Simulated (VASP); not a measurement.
Calculation: PBE GGA, VASP's PBE PAW potentials (set 64) (plane waves; VASP).

VASP input:

### KPOINTS
```
kpoints
0
G
 7 7 7
```

**INCAR**
```
SYSTEM = Cu3N
PREC = Accurate
ENCUT = 400
EDIFF = 1E-6
NELM = 100
ALGO = Normal
LREAL = .FALSE.
LASPH = .TRUE.
ISMEAR = 0
SIGMA = 0.272
GGA = PE
LMAXMIX = 4
LWAVE = .FALSE.
LCHARG = .FALSE.
ISIF = 2
```

### POSCAR
```
Cu3N
1.0
  3.8360720000   0.0000000000   0.0000000000
  0.0000000000   3.8360720000   0.0000000000
  0.0000000000   0.0000000000   3.8360720000
Cu N
3 1
Cartesian
 -0.0140093349   0.0349197634   1.9012992179
  1.9344275357   0.0062834859   0.0431941707
 -0.0109174609   1.9152279953  -0.0165910114
  0.0085352602  -0.0383952446  -0.0098663772
```

POTCAR, in this order: Cu N (PBE.64 set). Program: vasp_std.

What VASP printed:

OSZICAR:
```
       N       E                     dE             d eps       ncg     rms          rms(c)
DAV:   1     0.268898423840E+03    0.26890E+03   -0.15022E+04  7944   0.214E+03
DAV:   2     0.777883434537E+01   -0.26112E+03   -0.25417E+03  7912   0.379E+02
DAV:   3    -0.219984108463E+02   -0.29777E+02   -0.28981E+02 11706   0.159E+02
DAV:   4    -0.229110160953E+02   -0.91261E+00   -0.91019E+00 10904   0.311E+01
DAV:   5    -0.229212026819E+02   -0.10187E-01   -0.10184E-01 11697   0.304E+00    0.155E+01
DAV:   6    -0.206984714289E+02    0.22227E+01   -0.51302E+01 10772   0.152E+02    0.101E+01
DAV:   7    -0.183709524586E+02    0.23275E+01   -0.10992E+01  9255   0.845E+01    0.278E+00
DAV:   8    -0.184106648009E+02   -0.39712E-01   -0.94958E-01 10658   0.750E+00    0.148E+00
DAV:   9    -0.183861510415E+02    0.24514E-01   -0.49764E-02 11318   0.328E+00    0.366E-01
DAV:  10    -0.183848039697E+02    0.13471E-02   -0.16023E-02 10377   0.236E+00    0.153E-01
DAV:  11    -0.183845248495E+02    0.27912E-03   -0.21223E-03 12680   0.143E+00    0.669E-02
DAV:  12    -0.183845292107E+02   -0.43613E-05   -0.55688E-04 12988   0.840E-01    0.497E-02
DAV:  13    -0.183844743643E+02    0.54846E-04   -0.39018E-04 14223   0.249E-01    0.135E-02
DAV:  14    -0.183844737688E+02    0.59550E-06   -0.36098E-05 11952   0.136E-01    0.588E-03
DAV:  15    -0.183844742370E+02   -0.46819E-06   -0.33351E-06  8295   0.218E-02
   1 F= -.18384474E+02 E0= -.18384155E+02  d E =-.639221E-03
```

File OUTCAR:
```
------------------------ aborting loop because EDIFF is reached ----------------------------------------
  FORCE on cell =-STRESS in cart. coord.  units (eV):
  Direction    XX          YY          ZZ          XY          YZ          ZX
  --------------------------------------------------------------------------------------
  Total       -0.6772573     -0.5670991     -0.6856052      0.0081857      0.0126989      0.0095002
  in kB      -19.2222421    -16.0956792    -19.4591749      0.2323306      0.3604269      0.2696404
  external PRESSURE =     -18.2590320 kB  Pullay stress =       0.0000000 kB
  volume of cell :       56.45
      direct lattice vectors                 reciprocal lattice vectors
     3.836072000  0.000000000  0.000000000     0.260683324  0.000000000  0.000000000
     0.000000000  3.836072000  0.000000000     0.000000000  0.260683324  0.000000000
     0.000000000  0.000000000  3.836072000     0.000000000  0.000000000  0.260683324
  FREE ENERGIE OF THE ION-ELECTRON SYSTEM (eV)
  ---------------------------------------------------
  free  energy   TOTEN  =       -18.3844742370 eV

  energy  without entropy=      -18.3838350162  energy(sigma->0) =      -18.38415463
```
(Selected blocks of OUTCAR.)

At this cut-off the stress carries a Pulay error, which pulls relaxed volumes low.

The structure comes from a computed database's Cu3N entry; how it stands against other phases isn't given here. The cell was not relaxed at this level, atoms are displaced from their ideal sites.
